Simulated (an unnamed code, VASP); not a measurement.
**TmO4 in VASP and in the unnamed code**

The input INCAR:

```
PREC     = Accurate       # precision mode
ENCUT    = 520            # plane-wave cutoff, eV
EDIFF    = 1E-6           # SCF threshold, eV
ISMEAR   = 0              # smearing method
SIGMA    = 0.1            # smearing width, eV
LREAL    = F              # projectors in reciprocal space
LASPH    = T              # aspherical terms in the spheres
NELM     = 80             # most SCF steps
ALGO     = Normal         # electronic algorithm
ISIF     = 2              # what is computed and relaxed
LWAVE    = F              # write WAVECAR
LCHARG   = F              # write CHGCAR
GGA      = PE             # functional
NBANDS   = 32             # bands
```

File KPOINTS:

```
Automatic mesh
0
Gamma
  4 4 4
```

POSCAR

```
TmO4
1.0
    3.9460329900      0.0000000000      0.0000000000
    0.0000000000      3.9460329900      0.0000000000
    0.0000000000      0.0000000000      3.9460329900
Tm O
1 4
Direct
    0.5000000000      0.5000000000      0.5000000000
    0.0000000000      0.0000000000      0.0000000000
    0.5000000000      0.5000000000      0.0000000000
    0.5000000000      0.0000000000      0.5000000000
    0.0000000000      0.5000000000      0.5000000000
```

Input for the unnamed code:

```yaml
crystal:
  lattice:
    - [3.94603299, 0.0, 0.0]
    - [0.0, 3.94603299, 0.0]
    - [0.0, 0.0, 3.94603299]
  atoms:
    - { symbol: Tm, position: [0.5, 0.5, 0.5] }
    - { symbol: O, position: [0.0, 0.0, 0.0] }
    - { symbol: O, position: [0.5, 0.5, 0.0] }
    - { symbol: O, position: [0.5, 0.0, 0.5] }
    - { symbol: O, position: [0.0, 0.5, 0.5] }
basis:
  ecutwfc: 690
kpoints:
  mp_grid: { grid: [4, 4, 4] }
hamiltonian:
  xc: pbe
  pseudopotentials:
    kind: paw
    paw: { Tm: "pseudopotentials/pbe/nc/lanthanide_3plus/Tm.nc.paw" }
scf:
  occupations: { method: gaussian, width: 0.1 }
  lower_state_search: "off"
output:
  forces: true
  stress: true
  eigenvalues: true
```

Change from the starting cell: species swapped into the Mn4N type (Pm-3m, No. 221).

Alike in both runs: task single point; functional PBE; k mesh 4 × 4 × 4; occupations gaussian, width 0.1 eV; no spin polarisation.

|  | VASP | unnamed code |
| --- | --- | --- |
| version | VASP 6.6.1 | unnamed code |
| potentials or method | VASP PAW PBE potentials, release 64 (Tm, O) | scalar-relativistic, plane waves, PAW |
| plane-wave cutoff (eV) | 520 | 690 |
| valence electrons in the cell | 47 | 35 |

The unnamed code gave:

* gap on the k mesh at the Fermi level (eV): none
* pressure (GPa): 23.2

Estimate VASP's values.

gap on the k mesh at the Fermi level (eV): none; pressure (GPa): 23.1.

A gap of «none» marks a metal or a gap that the smearing closes. The functional is the same, so the differences come from potentials, cutoffs and numerics. The two sets of potentials don't hold the same shells in valence.

Caveats: the k mesh is coarse (spacing up to 0.40 Å⁻¹), so the values aren't converged; so large a pressure means that the cell lies far from this level's equilibrium, or that cutoff or potentials fall short (VASP); an odd number of electrons without spin polarisation forces a metal; a magnetic or distorted state may lie lower; the run has no spin polarisation; without U or exact exchange the f levels are misplaced, which can close gaps and shift moments and volumes. Spin polarisation is off, so any magnetic state and its effect on volume and gap are missing. Spin-orbit coupling is left out, which matters for the levels of Tm.

Cost of the runs:

|  | VASP | unnamed code |
| --- | --- | --- |
| wall time | not given | 3.9 s |
| run on | 1 core | 1 thread |
| processor | Intel Xeon Platinum 8559C (Emerald Rapids) | Intel Xeon at 2.7 GHz |
| launch command | `mpirun -np 1 vasp_std > vasp.out` | `dft run input.yaml --threads 1 --pin off --max-ram 2560MiB --backend cpu --events-out ev --progress --plain --runs-dir out` |

Each run was timed once on a shared host, so it is rough. A time includes anything else that the run computed. The unnamed code was a development build.
